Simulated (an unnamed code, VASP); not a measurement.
# Cross-check of GaN between VASP and the unnamed code, part 2 of 2

One calculation is typed for both programs; each brings its own data sets. How far apart do they land? The cell is taken from a series of runs on this material, whose earlier steps may have relaxed, scaled, displaced or heated it; both programs get it as it stands.

VASP 6.6.1 and the unnamed code.

So far: The structure; VASP: relaxation of cell and atoms, LDA.

## (3) the unnamed code: relaxation of cell and atoms, LDA

Level of this step: the unnamed code beside VASP: Kohn-Sham DFT, plane waves, LDA (unnamed code).

The unnamed code runs on its PAW soft_1 files.

The same cell, functional (in two slightly different forms) and mesh now go to the unnamed code, which takes its cutoff from its data sets.

input.yaml reads:

```yaml
crystal:
  lattice:
    - [3.1516610174, 0.0, 0.0]
    - [0.0, 5.4587532182, 0.0]
    - [0.0, 0.0, 5.1382621582]
  atoms:
    - { symbol: "N", position: [0.0, 0.3333313238, 0.3771995881] }
    - { symbol: "N", position: [0.5, 0.8333313238, 0.3771995881] }
    - { symbol: "N", position: [0.5, 0.1666686762, 0.8771995881] }
    - { symbol: "N", position: [1.0, 0.6666686762, 0.8771995881] }
    - { symbol: Ga, position: [0.0, 0.3333332608, 0.0008004119] }
    - { symbol: Ga, position: [0.5, 0.8333332608, 0.0008004119] }
    - { symbol: Ga, position: [0.5, 0.1666667392, 0.5008004119] }
    - { symbol: Ga, position: [1.0, 0.6666667392, 0.5008004119] }
kpoints:
  mp_grid: { grid: [8, 5, 5] }
hamiltonian:
  xc: lda
  pseudopotentials: { kind: paw, paw: { folder: soft_1 }, xc_functional: pbe }
scf:
  occupations: { method: fixed }
output:
  forces: true
  stress: true
  eigenvalues: true
relax:
  adjacent_minimum: "off"
  f_tol: 0.001
  max_steps: 60
  cell: { stress_tol: 0.01 }
```

On the command line:

```sh
$ dft run input.yaml --threads 4 --pin off --max-ram 16384MiB --backend cpu --events-out ev --progress --plain --runs-dir out
```

Numbers of over 12 decimals in the logs are rounded to 6 here.

What it wrote:

```text
Engine: dft, aarch64-unknown-linux-gnu
Pseudopotentials: kind: paw
Pseudopotential: N, paw, valence charge 5, recommended cutoff 420 eV (normal), soft_1/N.paw
Pseudopotential: Ga, paw, valence charge 13, recommended cutoff 420 eV (normal), soft_1/Ga.paw
Functional definition: SPW92
  exchange = slater_x
  correlation = pw_c
Crystal: 8 atoms, lattice volume = 88.399 Å³
Basis set: ecut = 420 eV, 1713 PW (Γ)
Bands: 44, of which v1, the nominal top of the filled ones, is band 36 counted from 1 (35 counted from 0)
Symmetry: 8 space group operations
Space group: Cmc21 (ITA 36), of the structure as read, at distance tolerance 4.5e-5 Å
k-points: 45 of 200 (time reversal used)
Non-local potential: N, projectors of the file, l = 0: 2, l = 1: 2, l = 2: 1
Non-local potential: Ga, projectors of the file, l = 0: 2, l = 1: 2, l = 2: 3, l = 3: 1
PAW form: soft (Blöchl's): semilocal exchange-correlation on the pseudo side does not see the compensation charge
PAW frozen core: N, regenerated for the run's functional, and the local potential with it (the file was generated under x = pbe(κ = 0.804, μ = 0.219515), c = pbe(β = 0.066725))
PAW frozen core: Ga, regenerated for the run's functional, and the local potential with it (the file was generated under x = pbe(κ = 0.804, μ = 0.219515), c = pbe(β = 0.066725))
PAW one-centre angular grid: N, 110 points (default); XC on 64 Gauss nodes
PAW one-centre angular grid: Ga, 590 points (default); XC on 64 Gauss nodes
Initial density: superposition of atomic densities (chi_scale 0.1, normalization cell, long waves kept (reshape's long-wave potential 0.00 eV rms))
Initial wavefunctions: pseudopotential atomic-orbital guess
Functional: x = slater, c = lda
SCF iter   1: F=—  HF=-16331.010536 eV  |F-HF|=—  |Δ(HF+E_count)|=         —  Δρ=1.07e-1  dr2=8.95e0  ethr=3.10e-3  ⟨swp⟩=4.3  Hψ=5755  notcnv=0  defer=220
preconditioner: auto → Resta (q_TF=auto, 2.637 Å⁻¹)  ε∞=4.9  [insulator: Δε(μ)=3.003 eV  Ē_g=17.073 eV  n_scr=34 (ndim 8)  ℏωp=33.5 eV  f_vac=0.000  ε∞_Penn≈4.9]
SCF iter   2: F=—  HF=-16328.715485 eV  |F-HF|=—  |Δ(HF+E_count)|=    2.30e0  Δρ=4.52e-2  dr2=1.00e0  ethr=3.10e-3  ⟨swp⟩=2.2  Hψ=4168  notcnv=0  defer=205
SCF iter   3: F=—  HF=-16328.463994 eV  |F-HF|=—  |Δ(HF+E_count)|=   2.51e-1  Δρ=1.71e-2  dr2=1.95e-1  ethr=1.39e-3  ⟨swp⟩=2.0  Hψ=1926  notcnv=0  defer=267
SCF iter   4: F=—  HF=-16328.399051 eV  |F-HF|=—  |Δ(HF+E_count)|=   6.49e-2  Δρ=2.81e-3  dr2=8.54e-3  ethr=2.70e-4  ⟨swp⟩=3.0  Hψ=3522  notcnv=0  defer=269
SCF iter   5: F=—  HF=-16328.395063 eV  |F-HF|=—  |Δ(HF+E_count)|=   3.99e-3  Δρ=2.47e-3  dr2=2.93e-3  ethr=1.19e-5  ⟨swp⟩=2.2  Hψ=3546  notcnv=0  defer=270
SCF iter   6: F=—  HF=-16328.395599 eV  |F-HF|=—  |Δ(HF+E_count)|=   5.36e-4  Δρ=5.82e-4  dr2=2.25e-4  ethr=4.08e-6  ⟨swp⟩=2.0  Hψ=3228  notcnv=0  defer=270
SCF iter   7: F=—  HF=-16328.395604 eV  |F-HF|=—  |Δ(HF+E_count)|=   5.53e-6  Δρ=8.76e-5  dr2=7.94e-6  ethr=3.12e-7  ⟨swp⟩=2.0  Hψ=2741  notcnv=0  defer=147
SCF iter   8: F=—  HF=-16328.395596 eV  |F-HF|=—  |Δ(HF+E_count)|=   8.67e-6  Δρ=1.18e-5  dr2=9.83e-8  ethr=1.39e-10  ⟨swp⟩=9.8  Hψ=11274  notcnv=0
SCF iter   9: F=-16328.395596 eV  HF=-16328.395596 eV  |F-HF|=1.09e-11  |Δ(HF+E_count)|=   4.34e-8  Δρ=1.32e-6  dr2=1.50e-9  ethr=1.37e-10  ⟨swp⟩=1.9  Hψ=6799  notcnv=0
SCF 1 converged in 9 iterations: F = -16328.395596 eV  dr2 = 1.50e-9
  greatest PAW one-centre occupation: 0.996 electrons in one spin orbital (limit 2), on the Ga atom at site 7 (counted from 0), in its partial waves of l = 2
relax step   1: F+E_penalty+E_count = -16328.39559570 eV  Δ(F+E_penalty+E_count) = +0.000e0 eV  max|allowed force component| = 9.564e-6 eV/Å  Δτ_max = 0.0000 Å  P = -0.002 GPa  Ω = 88.399 Å³  (9 SCF iters, dr2 threshold 1.00e-7 eV, accepted)
Initial density: handed on by an earlier stage of this run
Initial wavefunctions: pseudopotential atomic-orbital guess (no wavefunctions were taken with the density)
iter 1 solved again at ethr=1.91e-8 eV; its pass at ethr=3.10e-3 eV (dr2=1.38e-5 eV) is discarded
SCF iter   1: F=—  HF=-16328.395599 eV  |F-HF|=—  |Δ(HF+E_count)|=         —  Δρ=1.42e-6  dr2=1.67e-9  ethr=1.91e-8  ⟨swp⟩=3.0  Hψ=11480  notcnv=0  defer=266
preconditioner: auto → Resta (q_TF=auto, 2.637 Å⁻¹)  ε∞=5.0  [insulator: Δε(μ)=2.134 eV  Ē_g=16.739 eV  n_scr=34 (ndim 8)  ℏωp=33.5 eV  f_vac=0.006  ε∞_Penn≈5.0]
SCF iter   2: F=—  HF=-16328.395596 eV  |F-HF|=—  |Δ(HF+E_count)|=   3.64e-6  Δρ=8.99e-7  dr2=7.93e-10  ethr=2.32e-12  ⟨swp⟩=2.9  Hψ=3765  notcnv=0  defer=193
SCF iter   3: F=—  HF=-16328.395596 eV  |F-HF|=—  |Δ(HF+E_count)|=  2.36e-11  Δρ=4.68e-7  dr2=2.07e-10  ethr=1.10e-12  ⟨swp⟩=3.0  Hψ=3437  notcnv=0  defer=193
SCF iter   4: F=—  HF=-16328.395596 eV  |F-HF|=—  |Δ(HF+E_count)|=  2.00e-11  Δρ=1.73e-7  dr2=2.49e-11  ethr=1.00e-12  ⟨swp⟩=1.0  Hψ=1835  notcnv=0  defer=193
SCF iter   5: F=—  HF=-16328.395596 eV  |F-HF|=—  |Δ(HF+E_count)|=  5.46e-12  Δρ=9.02e-8  dr2=6.37e-12  ethr=1.00e-12  ⟨swp⟩=1.0  Hψ=1835  notcnv=0  defer=193
SCF iter   6: F=-16328.395596 eV  HF=-16328.395596 eV  |F-HF|=0.00e0  |Δ(HF+E_count)|=  3.64e-12  Δρ=1.91e-8  dr2=2.93e-13  ethr=1.00e-12  ⟨swp⟩=10.8  Hψ=10259  notcnv=0
SCF 2 converged in 6 iterations: F = -16328.395596 eV  dr2 = 2.93e-13
relax step   2: F+E_penalty+E_count = -16328.39559570 eV  Δ(F+E_penalty+E_count) = -7.822e-11 eV  max|allowed force component| = 9.597e-6 eV/Å  Δτ_max = 0.0000 Å  P = -0.002 GPa  Ω = 88.399 Å³  stress off target by 1.82e-3 GPa  SCF on the basis re-selected at this cell (its energy is not comparable with the rows above)  (6 SCF iters)
basis re-selected at this cell: Δ(F+E_penalty+E_count) = -7.822e-11 eV, ΔP = +0.000 GPa vs the last step (what re-selecting the basis moved, of the pressure what is left beyond the Pulay correction that the steps carried, after the strain that the cell walked since its last selection, with what the two solves' SCF thresholds leave and, on support functions, any second-order correction that the steps lacked; it is no  [...]
SCF converged after 6 iterations
Free energy (F): -16328.395596 eV
Harris-Foulkes:  -16328.395596 eV  (|F-HF|=0.00e0)
Internal energy: -16328.395596 eV  (E = F + TS)
E sigma→0 (E₀):  -16328.395596 eV
Fermi energy:    9.828201 eV
--- Per-component energies (eV) ---
  E_band       = -18.446247
  E_kinetic    = 967.501558
  E_local      = -5574.339834  (includes V_loc(G=0)·N_el)
  E_nonlocal   = -206.927801
  E_hartree    = 3540.787869
  E_xc         = -487.387529
  E_vxc        = -525.781531  (∫ρ·V_xc dr)
  E_paw        = -8157.851648  (= ΣΔE_a)
  E_vpaw       = -1760.476967  (= ΣTr[D̂ρ^β])
  E_aug_tail   = 0.002603  (compensation charges beyond the density's cutoff)
  E_ewald      = -6417.414915
  E_core_change = 7.234102  (= ΣΔE_core)
  E_smearing   = -0.000000  (= −TS)
  E_closure    = 0.000000  (closes the sum)
  Σ components = -16328.395596   (vs F -16328.395596, Δ=0.00e0)
--- Forces (eV/Å), atoms counted from 1 ---
  atom   1  N      0.00000000    -0.00000960    -0.00000981
  atom   2  N      0.00000000    -0.00000960    -0.00000981
  atom   3  N      0.00000000     0.00000960    -0.00000981
  atom   4  N      0.00000000     0.00000960    -0.00000981
  atom   5  Ga    -0.00000000    -0.00000208     0.00000793
  atom   6  Ga    -0.00000000    -0.00000208     0.00000793
  atom   7  Ga    -0.00000000     0.00000208     0.00000793
  atom   8  Ga    -0.00000000     0.00000208     0.00000793
  max |Σ_I F_I| component: 7.49e-6 eV/Å
--- Stress (GPa, compression-positive) ---
       -0.001712       0.000000      -0.000000
        0.000000      -0.001815       0.000000
        0.000000       0.000000      -0.001059
  P = ⅓ Tr σ = -0.0015 GPa (-0.015 kbar)
--- Band table (eV; the first three rows and the last of 45) ---
  k-point 0: bands = [... 32 lower, 8.7769, 9.7752, 9.8282, 9.8282, 11.9626, 14.2042, 14.8341, 15.4905, ... 4 higher]
  k-point 1: bands = [... 32 lower, 8.8426, 8.8427, 9.7198, 9.7199, 12.8124, 14.2823, 14.3492, 14.8888, ... 4 higher]
  k-point 2: bands = [... 32 lower, 9.1059, 9.1060, 9.4413, 9.4413, 13.9046, 13.9560, 14.3551, 14.5917, ... 4 higher]
  k-point 44: bands = [... 32 lower, 7.8633, 7.8633, 8.2293, 8.2293, 14.0782, 14.0782, 14.7367, 14.7367, ... 4 higher]
--- Relaxed structure (1 steps of the walk, 1 accepted, 1 SCFs on fresh bases) ---
  F+E_penalty+E_count = -16328.39559570 eV   max|allowed force component| = 9.597e-6 eV/Å   (the final SCF, on the basis selected at the relaxed cell)
  cell:  # Å, volume = 88.3994 Å³
    - [3.1516610174, 0.0, 0.0]
    - [0.0, 5.4587532182, 0.0]
    - [0.0, 0.0, 5.1382621582]
  atoms:
    - { symbol: N, position: [0.0, 0.3333313238, 0.377200] }
    - { symbol: N, position: [0.5, 0.8333313238, 0.377200] }
    - { symbol: N, position: [0.5, 0.1666686762, 0.8771995881] }
    - { symbol: N, position: [1.0, 0.6666686762, 0.8771995881] }
    - { symbol: Ga, position: [0.0, 0.3333332608, 0.000800412] }
    - { symbol: Ga, position: [0.5, 0.833333, 0.000800412] }
    - { symbol: Ga, position: [0.5, 0.1666667392, 0.500800] }
    - { symbol: Ga, position: [1.0, 0.6666667392, 0.500800] }
```

The job ended after 11 s (4 threads of Arm Neoverse V1, shared host; peak memory 0.44 GiB).

Reading the cycles: dr2 is the Hartree energy of the density residual (eV), the measure of convergence; HF is the Harris–Foulkes estimate of the energy, which meets the free energy F at convergence.

## (4) Side by side

Known differences besides the potentials themselves: fixed occupations in the unnamed code, narrow Gaussian smearing in VASP; the cutoff is 420 eV in the unnamed code and 600 eV in VASP; VASP's log shows a relativistic correction to its local exchange, the unnamed code's none; the unnamed code adds a Pulay correction to the stress that steers its cell, VASP none. Total energies have different zeros and are not compared.

Compared:

```csv
quantity,unnamed code,VASP,difference
volume (Å³),88.40,88.75,-0.40 %
"edge a after relaxation, in the typed setting (Å)",3.152,3.156,-0.13 %
"edge b after relaxation, in the typed setting (Å)",5.459,5.466,-0.13 %
"edge c after relaxation, in the typed setting (Å)",5.138,5.145,-0.13 %
```

## (5) Outcome

| Property | Result |
| --- | --- |
| difference in volume (relaxation of cell and atoms, LDA) | -0.40 % |

In words: The difference in volume is -0.40 % (relaxation of cell and atoms, LDA), within the 1.2 % picked in this series as the mark of a large difference, as far as the stopping tolerances let one tell. 1 further pair of this series is not shown here. How closely two codes agree says nothing of how well the functional describes the real material.

[Lines on the potential files, build, host, timing and source positions are cut from VASP's logs without a mark.]

[Logs are printed without paths, hosts, clocks, repeated set-up lines and the standing remarks that a program may print on its own settings, such as how far it seeks lower states.]

[Hosts, paths, dates, database ids (printed as entryN), source tags and the programs' standing remarks are cut or masked in the printed files.]

[VASP runs that did not converge can be left out without a line of their own.]
